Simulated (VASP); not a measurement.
Consider the following.

```xyz
2
Lattice="0.0000 2.5829 2.5829 2.5829 0.0000 2.5829 2.5829 2.5829 0.0000" Properties=species:S:1:pos:R:3 pbc="T T T"
Be     0.0000     0.0000     0.0000
Se     1.2914     1.2914     1.2914
```

Level of theory: r2SCAN meta-GGA, VASP's PBE PAW potentials (set 64) (plane waves; VASP). Settings: 400 eV cut-off, 10×10×10 Γ-centred mesh, tetrahedra with Blöchl corrections, potentials Be Se.

Give the energies of bands 2 to 7 at the high-symmetry points, in eV from the valence-band maximum.

```tsv
band	Γ	X	U	L	W
2	0.00	-5.17	-4.74	-5.78	-4.50
3	0.00	-2.67	-4.04	-1.08	-3.83
4	0.00	-2.67	-2.23	-1.08	-3.28
5	5.02	3.13	4.26	4.90	6.62
6	5.59	4.68	7.39	6.55	7.90
7	5.59	12.65	10.48	6.55	8.03
```

The gap is indirect, 3.13 eV, from the valence maximum at Γ to the conduction minimum at X.

The structure was generated: BeSe was put into the zinc blende type (F-43m), which need not be its known phase. It was relaxed first, which changed the volume by +11 %.
